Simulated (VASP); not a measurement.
# BaMnO3 (Pm-3m) in VASP: single point with PBE0

Aim: the single point of BaMnO3 with PBE0.

Program: VASP 6.6.1. These are calculated values, not measurements. Logs are shortened: lines on timing, memory, paths and dates and some standing lists are left out, and cuts for length are marked.

## 1. The crystal as given

Symmetry: Pm-3m, No. 221, cubic system. Conventional cell: a = 4.044 Å, b = 4.044 Å, c = 4.044 Å, α = 90.00°, β = 90.00°, γ = 90.00°. Mn (site symmetry m-3m) has 6 O at 2.02 Å as nearest neighbours. O (site symmetry 4/mmm) has 2 Mn at 2.02 Å as nearest neighbours. Ba (site symmetry m-3m) is surrounded by 12 O at 2.86 Å.

The cell was built by a generator and needn't be a form met in nature.

## 2. Single point, PBE0, collinear spin, typed start

The input, POSCAR:

```
BaMnO3
1.0
    4.0439093400      0.0000000000      0.0000000000
    0.0000000000      4.0439093400      0.0000000000
    0.0000000000      0.0000000000      4.0439093400
Mn O Ba
1 3 1
Direct
    0.5000000000      0.5000000000      0.5000000000
    0.5000000000      0.5000000000      0.0000000000
    0.0000000000      0.5000000000      0.5000000000
    0.5000000000      0.0000000000      0.5000000000
    0.0000000000      0.0000000000      0.0000000000
```

The input, INCAR.step1:

```
  PREC = Accurate
  ENCUT = 520
  EDIFF = 1E-5
  ISMEAR = -1
  SIGMA = 0.1
  LREAL = False
  LASPH = True
  NELM = 150
  ALGO = Normal
  ISIF = 2
  LWAVE = True
  ISPIN = 2
  MAGMOM = 3.16 -0.16 -0.16 -0.16 0
  LORBIT = 11
  LMAXMIX = 4
  NBANDS = 32
  GGA = PE
```

The input, INCAR.step2:

```
  PREC = Accurate
  ENCUT = 520
  EDIFF = 1E-6
  ISMEAR = -1
  SIGMA = 0.1
  LREAL = False
  LASPH = True
  NELM = 150
  ALGO = Normal
  ISIF = 2
  LWAVE = False
  LCHARG = True
  ISPIN = 2
  MAGMOM = 3.16 -0.16 -0.16 -0.16 0
  LORBIT = 11
  LMAXMIX = 4
  GGA = PE
  LHFCALC = True
  AEXX = 0.25
  PRECFOCK = Fast
  HFRCUT = -1
  LELF = True
  LVHAR = True
  NBANDS = 32
  ISTART = 1
```

The input, KPOINTS:

```
Automatic mesh
0
Gamma
  3 3 3
```

Potentials or basis: VASP PAW PBE potentials, release 64 (Mn_pv, O, Ba_sv).

On the command line:

```sh
$ cat potpaw_PBE.64/Mn_pv/POTCAR potpaw_PBE.64/O/POTCAR potpaw_PBE.64/Ba_sv/POTCAR > POTCAR
$ cp INCAR.step1 INCAR
$ mpirun -np 1 vasp_std > vasp.out
$ cp INCAR.step2 INCAR
$ mpirun -np 1 vasp_std > vasp.out
```

OUTCAR:

```text
PREC = Accurate
   ENCUT = 520
   EDIFF = 1E-6
   ISMEAR = -1
   LREAL = False
   LASPH = True
   NELM = 150
   ISIF = 2
   ISPIN = 2
   LORBIT = 11
   GGA = PE
   LHFCALC = True
   AEXX = 0.25
   PRECFOCK = Fast
   ISTART = 1

 ion  position               nearest neighbor table
   1  0.500  0.500  0.500-   2 2.02   3 2.02   4 2.02   2 2.02   4 2.02   3 2.02   5 3.50   5 3.50
                             5 3.50   5 3.50   5 3.50   5 3.50   5 3.50   5 3.50
   2  0.500  0.500  0.000-   1 2.02   1 2.02   5 2.86   5 2.86   5 2.86   5 2.86
   3  0.000  0.500  0.500-   1 2.02   1 2.02   5 2.86   5 2.86   5 2.86   5 2.86
   4  0.500  0.000  0.500-   1 2.02   1 2.02   5 2.86   5 2.86   5 2.86   5 2.86
   5  0.000  0.000  0.000-   2 2.86   3 2.86   4 2.86   3 2.86   4 2.86   2 2.86   3 2.86   3 2.86
                             2 2.86   4 2.86   4 2.86   2 2.86   1 3.50   1 3.50   1 3.50   1 3.50

  LATTYP: Found a simple cubic cell.
 ALAT       =     4.0439093400

  Lattice vectors:

 A1 = (   4.0439093400,   0.0000000000,   0.0000000000)
 A2 = (   0.0000000000,   4.0439093400,   0.0000000000)
 A3 = (   0.0000000000,   0.0000000000,   4.0439093400)

Analysis of symmetry for initial positions (statically):
=====================================================================
 Subroutine PRICEL returns:
 Original cell was already a primitive cell.

 Routine SETGRP: Setting up the symmetry group for a
 simple cubic supercell.

 Subroutine GETGRP returns: Found 48 space group operations
 (whereof 48 operations were pure point group operations)
 out of a pool of 48 trial point group operations.

The static configuration has the point symmetry O_h .

Analysis of symmetry for dynamics (positions and initial velocities):
=====================================================================
 Subroutine PRICEL returns:
 Original cell was already a primitive cell.

 Routine SETGRP: Setting up the symmetry group for a
 simple cubic supercell.

 Subroutine GETGRP returns: Found 48 space group operations
 (whereof 48 operations were pure point group operations)
 out of a pool of 48 trial point group operations.

The dynamic configuration has the point symmetry O_h .

Analysis of structural, dynamic, and magnetic symmetry:
=====================================================================
 Subroutine PRICEL returns:
 Original cell was already a primitive cell.

 Routine SETGRP: Setting up the symmetry group for a
[... 127 lines left out ...]
   IVDW    =     0    specifies the selected vdW correction
   LEPSILON=     F    determine dielectric tensor
   LRPA    =     F    only Hartree local field effects (RPA)
 spin polarized calculation
  energy-cutoff  :      520.00
  volume of cell :       66.13
 maximum number of plane-waves:      1791
 NGX is ok and might be reduce to    30
  NGX = 16; NGY = 16; NGZ = 16

 number of electron      41.0000002 magnetization       3.2478846

 Free energy of the ion-electron system (eV)
  ---------------------------------------------------
  ext. energy  EPLUGINS =         0.00000000
  ---------------------------------------------------
  free energy    TOTEN  =       -48.64123134 eV

  energy without entropy =      -48.61081649  energy(sigma->0) =      -48.62602392

 E-fermi :   1.6130     XC(G=0):  -8.7068

 val. band max:        1.4262950370   @ k =   0.3333   0.0000   0.0000
 cond. band min:       1.9061468612   @ k =   0.0000   0.0000   0.0000
 fundamental gap:      0.4798518241
 Fermi energy:         1.6130068433

 spin component 1

 k-point     1 :       0.0000    0.0000    0.0000
  band No.  band energies     occupation
      1     -53.0125      1.00000
      2     -53.0125      1.00000
      3     -53.0125      1.00000
      4     -24.5439      1.00000
      5     -17.0948      1.00000
      6     -16.1165      1.00000
[... 129 lines left out ...]
     31      16.9104      0.00000
     32      18.2821      0.00000
 Fermi energy:         1.6130068433

 spin component 2

 k-point     1 :       0.0000    0.0000    0.0000
  band No.  band energies     occupation
      1     -47.8083      1.00000
      2     -47.8083      1.00000
      3     -47.8083      1.00000
      4     -24.5399      1.00000
      5     -17.2370      1.00000
      6     -16.2558      1.00000
[... 129 lines left out ...]
     31      17.5241      0.00000
     32      18.3918      0.00000

------------------------ aborting loop because EDIFF is reached ----------------------------------------

  FORCE on cell =-STRESS in cart. coord.  units (eV):
  Direction    XX          YY          ZZ          XY          YZ          ZX
  --------------------------------------------------------------------------------------
  -------------------------------------------------------------------------------------
  Total       -4.5396743     -4.5396743     -4.5396743     -0.0000000      0.0000000      0.0000000
  in kB     -109.9843896   -109.9843896   -109.9843896     -0.0000000      0.0000000      0.0000000
  external PRESSURE =    -109.9843896 kB  Pullay stress =       0.0000000 kB

 VOLUME and BASIS-vectors are now :
 -----------------------------------------------------------------------------
  energy-cutoff  :      520.00
  volume of cell :       66.13
      direct lattice vectors                 reciprocal lattice vectors
     4.043909340  0.000000000  0.000000000     0.247285465  0.000000000  0.000000000
     0.000000000  4.043909340  0.000000000     0.000000000  0.247285465  0.000000000
     0.000000000  0.000000000  4.043909340     0.000000000  0.000000000  0.247285465

 POSITION                                       TOTAL-FORCE (eV/Angst)
 -----------------------------------------------------------------------------------
      2.02195      2.02195      2.02195         0.000000      0.000000      0.000000
      2.02195      2.02195      0.00000         0.000000      0.000000      0.000000
      0.00000      2.02195      2.02195         0.000000      0.000000      0.000000
      2.02195      0.00000      2.02195         0.000000      0.000000      0.000000
      0.00000      0.00000      0.00000         0.000000      0.000000      0.000000
 -----------------------------------------------------------------------------------
    total drift:                               -0.000000      0.000000      0.000000

  FREE ENERGIE OF THE ION-ELECTRON SYSTEM (eV)
  ---------------------------------------------------
  free  energy   TOTEN  =       -48.6412313432 eV

  energy  without entropy=      -48.6108164916  energy(sigma->0) =      -48.62602392

 total charge

# of ion       s       p       d       tot
------------------------------------------
    1        0.266   6.323   4.685  11.273
    2        1.564   3.425   0.000   4.989
    3        1.564   3.425   0.000   4.989
    4        1.564   3.425   0.000   4.989
    5        2.001   5.647   0.265   7.913
--------------------------------------------------
tot          6.960  22.244   4.949  34.153

 magnetization (x)

# of ion       s       p       d       tot
------------------------------------------
    1        0.001   0.018   3.373   3.392
    2       -0.000  -0.067   0.000  -0.068
    3       -0.000  -0.067   0.000  -0.068
    4       -0.000  -0.067   0.000  -0.068
    5        0.000   0.002   0.003   0.005
--------------------------------------------------
tot         -0.000  -0.181   3.376   3.195
```

OUTCAR.step1:

```text
PREC = Accurate
   ENCUT = 520
   EDIFF = 1E-5
   ISMEAR = -1
   LREAL = False
   LASPH = True
   NELM = 150
[... 529 lines left out ...]
    2        1.563   3.390   0.000   4.953
    3        1.563   3.390   0.000   4.953
    4        1.563   3.390   0.000   4.953
    5        2.005   5.639   0.301   7.944
--------------------------------------------------
tot          6.959  22.124   5.081  34.164

 magnetization (x)

# of ion       s       p       d       tot
------------------------------------------
    1        0.010   0.017   2.958   2.985
    2        0.004   0.004   0.000   0.008
    3        0.004   0.004   0.000   0.008
    4        0.004   0.004   0.000   0.008
    5        0.001  -0.006   0.008   0.003
--------------------------------------------------
tot          0.022   0.024   2.966   3.011
```

OSZICAR.step1:

```text
N       E                     dE             d eps       ncg     rms          rms(c)
DAV:   1     0.391252939694E+03    0.39125E+03   -0.21544E+04   512   0.134E+03
DAV:   2    -0.193112551979E+02   -0.41056E+03   -0.38416E+03   560   0.378E+02
DAV:   3    -0.478690886798E+02   -0.28558E+02   -0.28144E+02   608   0.105E+02
DAV:   4    -0.484535575593E+02   -0.58447E+00   -0.58324E+00   640   0.149E+01
DAV:   5    -0.484656637053E+02   -0.12106E-01   -0.12106E-01   624   0.186E+00    0.274E+01
DAV:   6    -0.501330546449E+02   -0.16674E+01   -0.17386E+02   608   0.689E+01    0.605E+01
DAV:   7    -0.380962728734E+02    0.12037E+02   -0.74610E+01   600   0.767E+01    0.147E+01
DAV:   8    -0.364925202120E+02    0.16038E+01   -0.41600E+00   584   0.144E+01    0.683E+00
DAV:   9    -0.361130106613E+02    0.37951E+00   -0.17646E+00   680   0.978E+00    0.374E+00
DAV:  10    -0.361323410608E+02   -0.19330E-01   -0.19785E-01   584   0.407E+00    0.185E+00
DAV:  11    -0.361333466475E+02   -0.10056E-02   -0.21161E-02   576   0.114E+00    0.763E-01
DAV:  12    -0.361377955795E+02   -0.44489E-02   -0.98601E-03   584   0.844E-01    0.770E-01
DAV:  13    -0.361363780596E+02    0.14175E-02   -0.29011E-03   584   0.480E-01    0.421E-01
DAV:  14    -0.361366531378E+02   -0.27508E-03   -0.27204E-03   616   0.529E-01    0.389E-01
DAV:  15    -0.361366480639E+02    0.50739E-05   -0.23312E-04   576   0.117E-01    0.275E-01
DAV:  16    -0.361364443247E+02    0.20374E-03   -0.24951E-04   608   0.179E-01    0.516E-02
DAV:  17    -0.361364469623E+02   -0.26376E-05   -0.27969E-05   512   0.371E-02
   1 F= -.36136447E+02 E0= -.36064723E+02  d E =-.143449E+00  mag=     3.1074
```

It took 6.8 min on 1 thread of Intel Xeon 6975P-C (Granite Rapids), shared host; peak memory 0.2 GiB.

Results:

| Quantity | Value |
| --- | --- |
| Free energy | -48.6412 eV |
| Pressure | -11.0 GPa |
| Band gap on the k mesh | none (metal or under the smearing width) |
| Net moment | 3.25 μB per cell |
| Site moments | Mn +3.39; O -0.07; Ba +0.01 μB |
| Valence electrons inside the program's atomic spheres | Mn 11.27; O 4.99; Ba 7.91 |

Caveat: the k mesh is coarse (spacing up to 0.52 Å⁻¹), so the values aren't converged, least of all with exact exchange; the PAW data sets were made with another functional, which shifts forces and pressure a little; a cell with one magnetic atom can't hold antiferromagnetic order, which such compounds often take.
